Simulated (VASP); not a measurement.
A cell of Li$_{2}$S (antifluorite) near equilibrium:

```xyz
3
Lattice="0.0000 2.8548 2.8548 2.8548 0.0000 2.8548 2.8548 2.8548 0.0000" Properties=species:S:1:pos:R:3 pbc="T T T"
Li     1.4274     1.4274     1.4274
Li     4.2823     4.2823     4.2823
S      2.8548     0.0000     2.8548
```

All values below come from PBE GGA, VASP's PBE PAW potentials (set 64) (plane waves; VASP 6.6.1).

```tsv
run	ΔE (meV/atom)	σxx	σyy	σzz	largest shear component, with its sign (GPa)	largest force (eV/Å)	gap (eV)
as it is	0.0	-0.21	-0.21	-0.21	0.00	0.000	3.39
after one change	0.1	-0.29	-0.62	-0.29	0.00	0.000	3.38
```
Stress is in GPa, positive when the cell is compressed; gaps are those on the k-mesh, and 0.00 means metallic.

Name the change that produced these shifts.
(A) uniaxial strain of +0.5 % along y
(B) biaxial strain of -3.0 % in the xz plane
(C) uniaxial strain of +2.0 % along y
(D) uniaxial strain of +3.0 % along y

A, uniaxial strain of +0.5 % along y

The compound is Li2S in the antifluorite structure.
